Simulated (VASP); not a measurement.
Method: PBEsol GGA, VASP's PBE PAW potentials (set 64) (plane waves; VASP).

A VASP calculation is set up with these files.

INCAR:
```
! general
SYSTEM  = SrS
PREC    = Accurate
ENCUT   = 400
LREAL   = .FALSE.   ! projection in real space or not
LASPH   = .TRUE.   ! aspherical one-centre terms

! electronic loop
EDIFF   = 1E-6   ! SCF stop (eV)
NELM    = 100   ! most electronic steps
ALGO    = Normal   ! blocked Davidson
LMAXMIX = 4   ! l cut-off of mixed one-centre charges

! smearing
ISMEAR  = 0   ! Gaussian
SIGMA   = 0.05

! functional
GGA     = PS   ! PBEsol

! ions
IBRION  = 2
NSW     = 60
ISIF    = 3
EDIFFG  = -0.01

! output
LWAVE   = .FALSE.
LCHARG  = .FALSE.
```

### POSCAR
```
SrS
1
    0.0000000000     3.0100000000     3.0100000000
    3.0100000000     0.0000000000     3.0100000000
    3.0100000000     3.0100000000     0.0000000000
Sr S
1 1
Direct
  0.0000000000   0.0000000000   0.0000000000
  0.5000000000   0.5000000000   0.5000000000
```

**KPOINTS**
```
Automatic mesh
0
Gamma
7 7 7
0 0 0
```

POTCAR, in this order: Sr_sv S (PBE.64 set). Program: vasp_std.

Output

OSZICAR:
```
       N       E                     dE             d eps       ncg     rms          rms(c)
DAV:   1     0.630794632190E+02    0.63079E+02   -0.67512E+03   480   0.991E+02
DAV:   2    -0.705498770905E+01   -0.70134E+02   -0.65302E+02   632   0.196E+02
DAV:   3    -0.107718170046E+02   -0.37168E+01   -0.36916E+01   628   0.435E+01
DAV:   4    -0.109397287293E+02   -0.16791E+00   -0.16782E+00   748   0.858E+00
DAV:   5    -0.109412712882E+02   -0.15426E-02   -0.15425E-02   628   0.873E-01    0.169E+01
DAV:   6    -0.105915860972E+02    0.34969E+00   -0.79063E-01   564   0.469E+00    0.113E+01
DAV:   7    -0.105854208224E+02    0.61653E-02   -0.28995E-01   708   0.341E+00    0.326E+00
DAV:   8    -0.105823846855E+02    0.30361E-02   -0.45929E-02   572   0.123E+00    0.595E-01
DAV:   9    -0.105823254957E+02    0.59190E-04   -0.18561E-03   608   0.309E-01    0.217E-01
DAV:  10    -0.105825853068E+02   -0.25981E-03   -0.23391E-04   568   0.117E-01    0.274E-02
DAV:  11    -0.105825933256E+02   -0.80189E-05   -0.29204E-05   672   0.362E-02    0.121E-02
DAV:  12    -0.105825957282E+02   -0.24026E-05   -0.49433E-06   620   0.181E-02    0.144E-02
DAV:  13    -0.105825957280E+02    0.22396E-09   -0.23433E-07   388   0.397E-03
   1 F= -.10582596E+02 E0= -.10582596E+02  d E =-.105826E+02
       N       E                     dE             d eps       ncg     rms          rms(c)
DAV:   1    -0.106461532832E+02   -0.63558E-01   -0.14168E+00   588   0.960E+00    0.206E+00
DAV:   2    -0.105991883471E+02    0.46965E-01   -0.11265E-01   596   0.274E+00    0.819E-01
DAV:   3    -0.105850704250E+02    0.14118E-01   -0.41311E-02   792   0.139E+00    0.674E-01
DAV:   4    -0.105857681009E+02   -0.69768E-03   -0.19895E-03   872   0.293E-01    0.412E-01
DAV:   5    -0.105863955530E+02   -0.62745E-03   -0.26376E-03   784   0.288E-01    0.504E-02
DAV:   6    -0.105863774906E+02    0.18062E-04   -0.67372E-05   732   0.671E-02    0.203E-02
DAV:   7    -0.105863781301E+02   -0.63953E-06   -0.90777E-06   592   0.147E-02
   2 F= -.10586378E+02 E0= -.10586378E+02  d E =-.378240E-02
       N       E                     dE             d eps       ncg     rms          rms(c)
DAV:   1    -0.105889405102E+02   -0.25630E-02   -0.55053E-02   576   0.190E+00    0.412E-01
DAV:   2    -0.105871813410E+02    0.17592E-02   -0.46672E-03   604   0.552E-01    0.173E-01
DAV:   3    -0.105866178082E+02    0.56353E-03   -0.13206E-03   792   0.255E-01    0.152E-01
DAV:   4    -0.105866251955E+02   -0.73873E-05   -0.12642E-04   892   0.706E-02    0.912E-02
DAV:   5    -0.105866376717E+02   -0.12476E-04   -0.11460E-04   804   0.602E-02    0.116E-02
DAV:   6    -0.105866368656E+02    0.80609E-06   -0.29778E-06   624   0.135E-02
   3 F= -.10586637E+02 E0= -.10586637E+02  d E =-.404114E-02
```

**OUTCAR**
```
------------------------ aborting loop because EDIFF is reached ----------------------------------------
  FORCE on cell =-STRESS in cart. coord.  units (eV):
  Direction    XX          YY          ZZ          XY          YZ          ZX
  --------------------------------------------------------------------------------------
  Total       -0.0003527     -0.0003527     -0.0003527      0.0000000      0.0000000      0.0000000
  in kB       -0.0105867     -0.0105867     -0.0105867      0.0000000      0.0000000      0.0000000
  external PRESSURE =      -0.0105867 kB  Pullay stress =       0.0000000 kB
  volume of cell :       53.38
      direct lattice vectors                 reciprocal lattice vectors
    -0.000000000  2.988408200  2.988408200    -0.167313154  0.167313154  0.167313154
     2.988408200  0.000000000  2.988408200     0.167313154 -0.167313154  0.167313154
     2.988408200  2.988408200  0.000000000     0.167313154  0.167313154 -0.167313154
 POSITION                                       TOTAL-FORCE (eV/Angst)
 -----------------------------------------------------------------------------------
      0.00000      0.00000      0.00000         0.000000     -0.000000      0.000000
      2.98841      2.98841      2.98841        -0.000000      0.000000     -0.000000
 -----------------------------------------------------------------------------------
    total drift:                                0.000000      0.000000      0.000000
  FREE ENERGIE OF THE ION-ELECTRON SYSTEM (eV)
  ---------------------------------------------------
  free  energy   TOTEN  =       -10.5866368656 eV

  energy  without entropy=      -10.5866368656  energy(sigma->0) =      -10.58663687

 reached required accuracy - stopping structural energy minimisation
```
(Selected blocks of OUTCAR.)

### CONTCAR
```
SrS
   1.00000000000000
    -0.0000000000000000    2.9884081997327847    2.9884081997327847
     2.9884081997327847    0.0000000000000000    2.9884081997327847
     2.9884081997327847    2.9884081997327847    0.0000000000000000
  Sr              S
     1     1
Direct
     0.0000000000000000    0.0000000000000000    0.0000000000000000
     0.5000000000000000    0.5000000000000000    0.5000000000000000
```

Energy and stress use the plane-wave basis of the starting cell.

The compound is SrS in the rock salt structure. This run relaxes it. Symmetry was kept, so distortions that lower it aren't found.
